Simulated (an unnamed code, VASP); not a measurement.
## Ga27N28 (start site: N_i (4-fold void)): VASP beside the unnamed code

Wanted: the spread between two codes on one cell, functional and k mesh. The cell is taken from a series of runs on this material, whose earlier steps may have relaxed, scaled, displaced or heated it; both programs get it as it stands.

Program: the unnamed code. Level of theory: plane waves, with VASP 6.6.1 beside it; r2SCAN. Results are calculated unless marked as measured.

## 1. The structure

The cell holds 55 atoms: 27 Ga and 28 N. Cell: a = 9.542 Å, b = 9.542 Å, c = 9.542 Å, α = 60.0°, β = 60.0°, γ = 60.0°. It derives from GaN (GaN (F-43m)). Nearest the centre at fractional (0.167, 0.833, 0.833): N55 at 1.19 Å, N34 at 2.01 Å, N30 at 2.02 Å, N36 at 2.05 Å, Ga16 at 2.21 Å, Ga12 at 2.22 Å, Ga7 at 2.23 Å, Ga3 at 2.24 Å. The cell carries charge −1.

As a file:

```
Ga N
1.0
     0.00000    6.74729    6.74729
     6.74729    0.00000    6.74729
     6.74729    6.74729    0.00000
Ga N
27 28
Direct
  0.99308 0.00339 0.00259
  0.99465 0.00103 0.33631
  0.99701 0.99943 0.67112
  0.99465 0.33710 0.00023
  0.99677 0.33437 0.33357
  0.99667 0.33426 0.66722
  0.99701 0.67192 0.99862
  0.99667 0.66802 0.33347
  0.99638 0.66736 0.66656
  0.32758 0.00337 0.00258
  0.32884 0.99987 0.33686
  0.32637 0.00254 0.67136
  0.32884 0.33766 0.99906
  0.32979 0.33393 0.33313
  0.32847 0.33427 0.66722
  0.32637 0.67216 0.00174
  0.32847 0.66802 0.33348
  0.31734 0.66003 0.65923
  0.66117 0.00254 0.00174
  0.66107 0.99987 0.33686
  0.65909 0.99943 0.67110
  0.66107 0.33766 0.99906
  0.66195 0.33436 0.33356
  0.66341 0.33336 0.66645
  0.65909 0.67190 0.99862
  0.66341 0.66725 0.33255
  0.69004 0.66004 0.65924
  0.07653 0.08720 0.08640
  0.07876 0.08414 0.41948
  0.07200 0.09187 0.75401
  0.07876 0.42029 0.08334
  0.07993 0.41779 0.41698
  0.07900 0.41848 0.75018
  0.07200 0.75482 0.09108
  0.07900 0.75097 0.41768
  0.06802 0.75160 0.75080
  0.41082 0.08722 0.08642
  0.41144 0.08375 0.42002
  0.40877 0.09189 0.75399
  0.41144 0.42081 0.08295
  0.41195 0.41780 0.41700
  0.41423 0.41421 0.74911
  0.40877 0.75479 0.09109
  0.41423 0.74991 0.41341
  0.47343 0.76929 0.76850
  0.74219 0.08722 0.08642
  0.74428 0.08413 0.41947
  0.74503 0.08478 0.75179
  0.74428 0.42028 0.08332
  0.74663 0.41709 0.41630
  0.74910 0.41423 0.74909
  0.74503 0.75258 0.08399
  0.74910 0.74989 0.41342
  0.75623 0.75162 0.75082
  0.31552 0.76925 0.76845
```

## 2. VASP: single point, r2SCAN

A single point takes one fixed geometry, so differences don't come from the geometry; what else differs is listed under the comparison.

Lines of VASP's logs that name or quote its potential files are left out.

Contents of INCAR:

```
SYSTEM = Ga27N28
PREC = Accurate
ENCUT = 580
EDIFF = 1E-06
NELM = 120
ISMEAR = 0
SIGMA = 0.01
LREAL = Auto
ALGO = Normal
METAGGA = R2SCAN
LASPH = .TRUE.
NELECT = 492
NBANDS = 288
LORBIT = 11
LWAVE = .FALSE.
LCHARG = .FALSE.
ISIF = 2
ISYM = 0
GGA_COMPAT = .FALSE.
EFERMI = MIDGAP
LMIXTAU = .TRUE.
KPAR = 4
```

Contents of POSCAR:

```
Ga27N28
1.0
    0.0000000000      6.7472908487      6.7472908487
    6.7472908487      0.0000000000      6.7472908487
    6.7472908487      6.7472908487      0.0000000000
Ga N
27 28
Direct
    0.9930800000      0.0033900000      0.0025900000
    0.9946500000      0.0010350000      0.3363050000
    0.9970050000      0.9994250000      0.6711150000
    0.9946500000      0.3371050000      0.0002350000
    0.9967700000      0.3343650000      0.3335650000
    0.9966700000      0.3342650000      0.6672250000
    0.9970050000      0.6719150000      0.9986250000
    0.9966700000      0.6680250000      0.3334650000
    0.9963800000      0.6673550000      0.6665550000
    0.3275800000      0.0033750000      0.0025750000
    0.3288400000      0.9998650000      0.3368600000
    0.3263700000      0.0025400000      0.6713600000
    0.3288400000      0.3376600000      0.9990650000
    0.3297900000      0.3339300000      0.3331300000
    0.3284700000      0.3342750000      0.6672250000
    0.3263700000      0.6721600000      0.0017400000
    0.3284700000      0.6680250000      0.3334750000
    0.3173400000      0.6600300000      0.6592300000
    0.6611700000      0.0025400000      0.0017400000
    0.6610700000      0.9998650000      0.3368600000
    0.6590900000      0.9994250000      0.6711000000
    0.6610700000      0.3376600000      0.9990650000
    0.6619500000      0.3343600000      0.3335600000
    0.6634100000      0.3333550000      0.6664500000
    0.6590900000      0.6719000000      0.9986250000
    0.6634100000      0.6672500000      0.3325550000
    0.6900400000      0.6600450000      0.6592450000
    0.0765300000      0.0872000000      0.0864000000
    0.0787550000      0.0841350000      0.4194850000
    0.0720050000      0.0918750000      0.7540150000
    0.0787550000      0.4202850000      0.0833350000
    0.0799300000      0.4177850000      0.4169850000
    0.0790000000      0.4184850000      0.7501750000
    0.0720050000      0.7548150000      0.0910750000
    0.0790000000      0.7509750000      0.4176850000
    0.0680200000      0.7516050000      0.7508050000
    0.4108200000      0.0872150000      0.0864150000
    0.4114400000      0.0837500000      0.4200150000
    0.4087700000      0.0918900000      0.7539900000
    0.4114400000      0.4208150000      0.0829500000
    0.4119500000      0.4177950000      0.4169950000
    0.4142300000      0.4142100000      0.7491050000
    0.4087700000      0.7547900000      0.0910900000
    0.4142300000      0.7499050000      0.4134100000
    0.4734300000      0.7692950000      0.7684950000
    0.7421900000      0.0872200000      0.0864200000
    0.7442850000      0.0841250000      0.4194750000
    0.7450300000      0.0847850000      0.7517850000
    0.7442850000      0.4202750000      0.0833250000
    0.7466300000      0.4170950000      0.4162950000
    0.7491000000      0.4142250000      0.7490950000
    0.7450300000      0.7525850000      0.0839850000
    0.7491000000      0.7498950000      0.4134250000
    0.7562300000      0.7516150000      0.7508150000
    0.3155200000      0.7692500000      0.7684500000
```

Contents of KPOINTS:

```
Points of the shifted mesh
8
Reciprocal
 0.2500000000  0.2500000000  0.2500000000 1
 0.2500000000  0.2500000000  0.7500000000 1
 0.2500000000  0.7500000000  0.2500000000 1
 0.2500000000  0.7500000000  0.7500000000 1
 0.7500000000  0.2500000000  0.2500000000 1
 0.7500000000  0.2500000000  0.7500000000 1
 0.7500000000  0.7500000000  0.2500000000 1
 0.7500000000  0.7500000000  0.7500000000 1
```

PAW data sets: Ga_d and N (PBE family, release 64).

Command:

```
mpirun -np 8 vasp_std
```

Numbers of over 12 decimals in the logs are rounded to 6 here.

What it wrote:

```text
[banner, memory and clock lines left out]
running    8 mpi-ranks, on    1 nodes
[...]
|                                                                             |
|           W    W    AA    RRRRR   N    N  II  N    N   GGGG   !!!           |
|           W    W   A  A   R    R  NN   N  II  NN   N  G    G  !!!           |
|           W    W  A    A  R    R  N N  N  II  N N  N  G       !!!           |
|           W WW W  AAAAAA  RRRRR   N  N N  II  N  N N  G  GGG   !            |
|           WW  WW  A    A  R   R   N   NN  II  N   NN  G    G                |
|           W    W  A    A  R    R  N    N  II  N    N   GGGG   !!!           |
|                                                                             |
|     For optimal performance we recommend to set                             |
|       NCORE = 2 up to number-of-cores-per-socket                            |
|     NCORE specifies how many cores store one orbital (NPAR=cpu/NCORE).      |
|     This setting can greatly improve the performance of VASP for DFT.       |
[...]
DAV:   5    -0.725202225593E+03   -0.46747E+02   -0.46323E+02  7768   0.489E+01BRMIX: very serious problems
 the old and the new charge density differ
 old charge density:   491.00000 new  492.00000
BRMIX: very serious problems
 the old and the new charge density differ
 old charge density:   491.00000 new  492.00000
BRMIX: very serious problems
 the old and the new charge density differ
 old charge density:   491.00000 new  492.00000
BRMIX: very serious problems
 the old and the new charge density differ
 old charge density:   491.00000 new  492.00000
    0.383E+01
DAV:   6    -0.621863362838E+03    0.10334E+03   -0.17495E+02  7360   0.598E+01    0.126E+01
DAV:   7    -0.584056891495E+03    0.37806E+02   -0.37434E+01  5416   0.160E+01    0.851E+00
DAV:   8    -0.614100122419E+03   -0.30043E+02   -0.17600E+01  5376   0.322E+01    0.455E+00
DAV:   9    -0.582476987324E+03    0.31623E+02   -0.70512E+00  5080   0.143E+01    0.162E+00
[...]
DAV:  23    -0.587897198698E+03    0.25283E-05   -0.99812E-07  3064   0.187E-02    0.233E-03
DAV:  24    -0.587897200946E+03   -0.22477E-05   -0.13233E-06  3248   0.152E-02    0.151E-03
DAV:  25    -0.587897200680E+03    0.26534E-06   -0.11002E-06  2784   0.444E-03
   1 F= -.58789720E+03 E0= -.58789720E+03  d E =0.000000E+00
```

From OUTCAR (step 2):

```text
  Total       32.4795596     27.2265107     27.2250794     -0.0866876      6.2264823     -0.0828409
  in kB       84.7037084     71.0042394     71.0005068     -0.2260733     16.2380940     -0.2160415
  external PRESSURE =      75.5694849 kB  Pullay stress =       0.0000000 kB

 POSITION                                       TOTAL-FORCE (eV/Angst)
 -----------------------------------------------------------------------------------
      0.04035      6.71808      6.72347        -0.002688     -0.004452     -0.004112
      2.27613      8.98034      6.71818         0.001721      0.000909      0.003223
     11.27162     11.25529     13.47049        -0.002247      0.004127     -0.002944
      2.27613      6.71278      8.98574         0.004123      0.000768     -0.000911
      4.50672      8.97616      8.98156         0.003504      0.006522     -0.000878
      6.75734     11.22678      8.98021        -0.002136     -0.012888      0.011192
     11.27162     13.46510     11.26069        -0.005414     -0.001705     -0.000859
      6.75734      8.97481     11.23218        -0.003285      0.008916     -0.007202
      9.00028     11.22031     11.22570        -0.023199      0.002730      0.004026
      0.04015      2.22765      2.23305         0.000441      0.008575      0.003568
      9.01927      4.49167      8.96516         0.008228      0.000780      0.001272
      4.54700      6.73197      2.21925         0.025886     -0.010411      0.021693
      9.01927      8.95976      4.49707         0.008731     -0.006025      0.007612
      4.50085      4.47291      4.47831         0.002051      0.001513     -0.003978
[...]
-----------------------------------------------------------------------------------
    total drift:                                0.007441     -0.031481     -0.019695

  FREE ENERGIE OF THE ION-ELECTRON SYSTEM (eV)
  ---------------------------------------------------
  free  energy   TOTEN  =      -587.8972006805 eV

  energy  without entropy=     -587.8972006805  energy(sigma->0) =     -587.89720068

[... 2 further parts left out ...]
```

The cell is charged against a uniform background.

The run ends at a pressure of 7.56 GPa, with forces up to 0.085 eV/Å.

## 3. The unnamed code: single point, r2SCAN

The unnamed code runs on its PAW soft_1 files.

The same cell, functional and mesh now go to the unnamed code.

Contents of input.yaml:

```yaml
crystal:
  checkpoint: "../qm1.relax.run"
  host: checkpoint
total_charge: -1
basis:
  ecutwfc: 500
  xc_grid: 2
hamiltonian:
  xc: r2scan
  pseudopotentials: { kind: paw, paw: { folder: soft_1 } }
kpoints:
  mp_grid: { grid: [2, 2, 2], shift: [0.5, 0.5, 0.5] }
scf:
  occupations: { method: fixed }
  max_iter: 60
output:
  forces: true
  charged_corrections:
    epsilon: 6.0
    static_epsilon: 10.56
    defect_position: [0.166667, 0.833333, 0.833333]
  eigenvalues: true
  eigenstates: { localisation: true }
checkpoint:
  read: "../qm1.relax.run"
  write: "../qm1.semi.run"
  compress: false
  write_wavefunctions: false
  write_every: 100000
```

Command:

```
dft run input.yaml --threads 32 --pin off --max-ram 84787MiB --backend cuda --events-out ev --progress --plain --runs-dir out --max-vram 78GiB
```

What it wrote:

```text
crystal.checkpoint: the structure is that of <dir>, a `relax` run, at its step 12: its result, under r2scan at a charge of -1 e; 55 atoms read, 0 with a starting moment; crystal.structure_sha256 for this input is
Engine: dft, aarch64-unknown-linux-gnu
Pseudopotentials: kind: paw
Pseudopotential: Ga, paw, valence charge 13, recommended cutoff 500 eV (meta_gga), soft_1/Ga.paw
Pseudopotential: N, paw, valence charge 5, recommended cutoff 500 eV (meta_gga), soft_1/N.paw
Functional definition: r2SCAN
  parameter k0 = 0.174
  parameter k1 = 0.065
  parameter a1 = 4.9479
  exchange = r2scan_x(k0 = k0, k1 = k1, a1 = a1)
  correlation = r2scan_c
device memory: the entry about to start is reckoned to put 10.9 GiB on a device that reports 182.5 GiB free (of which the cap on the GPU budget leaves the run 78.0 GiB)
GPU FFT provider: cuFFT
GPU libraries: cuBLAS 13.8.1, cuFFT 12.4.0, cuSOLVER 12.3.2
GPU matrix products: emulated (plane waves: as basis.precision tells), large ones in fixed point in workspaces of 1.00 GiB
Crystal: 55 atoms, lattice volume = 614.353 Å³
Basis set: ecut = 500 eV, 15593 PW (Γ), exchange–correlation on 144×144×144 points (8 copies of the dense FFT grid, shifted against one another)
Bands: 301, of which v1, the nominal top of the filled ones, is band 246 counted from 1 (245 counted from 0)
Symmetry: 1 space group operations
Space group: P1 (ITA 1), of the structure as read, at distance tolerance 8.5e-5 Å
k-points: 4 of 8 (time reversal used)
Non-local potential: Ga, projectors of the file, l = 0: 2, l = 1: 2, l = 2: 3, l = 3: 1
Non-local potential: N, projectors of the file, l = 0: 2, l = 1: 2, l = 2: 1
PAW form: soft (Blöchl's): semilocal exchange-correlation on the pseudo side does not see the compensation charge
PAW frozen core: Ga, regenerated for the run's functional (the file was generated under x = pbe(κ = 0.804, μ = 0.219515), c = pbe(β = 0.066725))
PAW frozen core: N, regenerated for the run's functional (the file was generated under x = pbe(κ = 0.804, μ = 0.219515), c = pbe(β = 0.066725))
PAW one-centre angular grid: Ga, 590 points (default); XC on 160 Gauss nodes
PAW one-centre angular grid: N, 302 points (default); XC on 160 Gauss nodes
Initial density: read from a saved state, or passed on in memory by an earlier SCF of this step, an earlier step, the calling program or the single point that the run made first
Initial wavefunctions: those read from a saved state, or passed on in memory by an earlier step or the calling program
GPU buffer pool allocated for 373248 grid points (all kernels)
GPU transforms: local potential and band sums: pruned to the plane-wave sphere, on 72×72×72
Functional: x = r2scan, c = r2scan; τ floored in thin density (d = 2e-4 eV/Å³)
SCF iter   1: F=—  HF=-113130.105002 eV  |Δ(HF+E_count)|=         —  Δρ=1.33e-6  dr2=1.38e-8  dr2_τ=2.49e-10  Hψ=2973
preconditioner: auto → Resta (q_TF=auto, 2.629 Å⁻¹)  ε∞=4.6  [insulator: Δε(μ)=1.246 eV  Ē_g=17.525 eV  n_scr=168 (ndim 8)  ℏωp=33.2 eV  f_vac=0.002  ε∞_Penn≈4.6]
SCF iter   2: F=-113130.105002 eV  HF=-113130.105002 eV  |Δ(HF+E_count)|=  9.17e-10  Δρ=8.49e-7  dr2=6.15e-9  dr2_τ=1.02e-10  Hψ=2208
SCF 1 converged in 2 iterations: F = -113130.105002 eV  dr2 = 6.15e-9
  greatest PAW one-centre occupation: 0.996 electrons in one spin orbital (limit 2), on the Ga atom at site 22 (counted from 0), in its partial waves of l = 2
SCF converged after 2 iterations
Free energy (F): -113130.105002 eV
Harris-Foulkes:  -113130.105002 eV  (|F-HF|=1.46e-11)
Internal energy: -113130.105002 eV  (E = F + TS)
E sigma→0 (E₀):  -113130.105002 eV
Fermi energy:    11.162440 eV
--- Per-component energies (eV) ---
  E_band       = -330.350925
  E_kinetic    = 6655.394483
  E_local      = -38207.063996  (includes V_loc(G=0)·N_el)
  E_nonlocal   = -1391.730158
  E_hartree    = 24260.411608
  E_xc         = -3202.120354
  E_vxc        = -3885.720694  (∫ρ·V_xc dr)
  E_paw        = -57952.499370  (= ΣΔE_a)
  E_vpaw       = -12234.272269  (= ΣTr[D̂ρ^β])
  E_aug_tail   = 0.000578  (compensation charges beyond the density's cutoff)
  E_vtau       = 212.217943  (kinetic-family band-sum trace: ∫τ·v_τ [+ j·A + Jᵃ·Aᵃ] dr)
  E_ewald      = -43274.037213
  E_core_change = -18.460579  (= ΣΔE_core)
  E_smearing   = -0.000000  (= −TS)
  E_closure    = -0.000000  (closes the sum)
  E_deformation_potential = -18.265314  (in the stress; not in F)
  Σ components = -113130.105002   (vs F -113130.105002, Δ=0.00e0)
--- Forces (eV/Å), atoms counted from 1 ---
  atom   1  Ga    -0.00130642     0.00004043     0.00026633
  atom   2  N      0.00029442     0.00003471     0.00000357
  atom   3  Ga    -0.00006301    -0.00001468    -0.00009007
  atom   4  N      0.00005407    -0.00009945    -0.00021421
  atom   5  Ga    -0.00001210     0.00144597     0.00123387
  atom   6  N      0.00069703    -0.00040425    -0.00016213
  [... 49 more lines of this table ...]
  max |Σ_I F_I| component: 5.78e-4 eV/Å
--- Charged-cell corrections in eV (Makov–Payne, q = -1.000 e, ε = 6.000 of the electrons, 10.560 with the ions) ---
  F (periodic)     = -113130.105002  (uncorrected; the corrections below are reported, never added to it)
  E_corr1          = +0.407697  (monopole, q²α_M/2εL)
  F Makov-Payne    = n/a  (the rows are of the electrons' constant alone; dft place-levels tells what screens the charge)
  no potential alignment in this run, which stands beside a crystal: run the host's input off dft write-host-input, and read the two finished runs by dft place-levels (neither reads a slab, a wire or a sheet, whose cell leaves a vacuum)
--- Band table (eV) ---
  k-point 0: bands = ["-8.6110", "-7.1522", "-6.7189", "-6.5363", "-6.5256", "-6.5051", "-6.4147", "-6.4049", "-6.3955", "-6.3794", "-6.3793", "-6.3531", "-6.2760", "-6.2217", "-6.2127", "-6.2102", "-
  k-point 1: bands = ["-8.6074", "-6.9980", "-6.8267", "-6.6997", "-6.5994", "-6.5391", "-6.4174", "-6.3714", "-6.3496", "-6.3190", "-6.2997", "-6.2799", "-6.2765", "-6.2636", "-6.2341", "-6.2176", "-
  k-point 2: bands = ["-8.6074", "-6.9980", "-6.8267", "-6.6996", "-6.5994", "-6.5392", "-6.4174", "-6.3714", "-6.3496", "-6.3190", "-6.2997", "-6.2798", "-6.2765", "-6.2636", "-6.2341", "-6.2176", "-
  k-point 3: bands = ["-8.6071", "-6.9977", "-6.8383", "-6.6961", "-6.5946", "-6.5218", "-6.4355", "-6.3690", "-6.3573", "-6.3019", "-6.2901", "-6.2827", "-6.2816", "-6.2595", "-6.2558", "-6.2299", "-
```

Run time: 1.9 s. Hardware: 1 × NVIDIA GB200 (shared by up to 2 runs) with 32 threads of Arm Neoverse V2, shared host; peak memory 1.7 GiB.

## 4. Differences

Known differences besides the potentials themselves: VASP keeps PBE cores, the unnamed code makes them for the functional; fixed occupations in the unnamed code, narrow Gaussian smearing in VASP; the cutoff is 500 eV in the unnamed code and 580 eV in VASP (PREC = Accurate, projectors in real space). Total energies have different zeros and are not compared.

The two programs side by side:

```tsv
quantity	unnamed code	VASP	difference
gap on the k mesh (eV)	1.246	1.228	+0.018
```

The largest component of a force difference here is 63 meV/Å. A gap on the mesh is an upper bound, since the band edges may lie between its points. The cell carries a charge of -1 e against a uniform background, so its pressure also hangs on how the neutralising background is counted, and in a defect's cell a gap may be the spacing between its levels.

## 5. Outcome

```json
{
 "r.m.s. force difference (single point, r2SCAN)": "12 meV/Å"
}
```

The r.m.s. force difference is 12 meV/Å (single point, r2SCAN), at about the 12 meV/Å picked in this series as the mark of a large difference. What causes the difference of the single point, r2SCAN pair stays open here. How closely two codes agree says nothing of how well the functional describes the real material.

[Lines on the potential files, build, host, timing and source positions are cut from VASP's logs without a mark.]

[Logs are printed without paths, hosts, clocks, repeated set-up lines and the standing remarks that a program may print on its own settings, such as how far it seeks lower states.]

[Hosts, paths, dates, database ids (printed as entryN), source tags and the programs' standing remarks are cut or masked in the printed files.]

[VASP runs that did not converge can be left out without a line of their own.]
